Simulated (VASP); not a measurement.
A convergence study with VASP on BN (zinc blende): one setting is varied, all else stays as given below, so the limit is that of these other settings.

```
BN
1.0
    0.00000     1.80750     1.80750
    1.80750     0.00000     1.80750
    1.80750     1.80750     0.00000
B N
1 1
Direct
  0.00000   0.00000   0.00000
  0.25000   0.25000   0.25000
```

Method: LDA (Ceperley-Alder, Perdew-Zunger), VASP's LDA PAW potentials (set 64) (plane waves; VASP). The tightest run used: 700 eV cut-off, 22×22×22 Γ-centred mesh, Gaussian smearing of 0.050 eV, potentials B N.

```csv
setting,E (eV/atom),pressure (GPa),irreducible k-points
1×1×1 mesh,2.9069,250.52,1
2×2×2 mesh,-8.5086,12.13,3
3×3×3 mesh,-9.5192,-7.15,4
4×4×4 mesh,-9.6679,-9.79,8
5×5×5 mesh,-9.6967,-10.30,10
```

These are the cheaper rows. Estimate the results at 22×22×22 mesh, and how far the last row shown lies from them.

| quantity | tightest run | last row shown is off by |
|---|---|---|
| E (eV/atom) | -9.7049 | 0.0083 |
| pressure (GPa) | -10.45 | 0.15 |

The compound is BN in the zinc blende structure. The cell was not relaxed at this level.
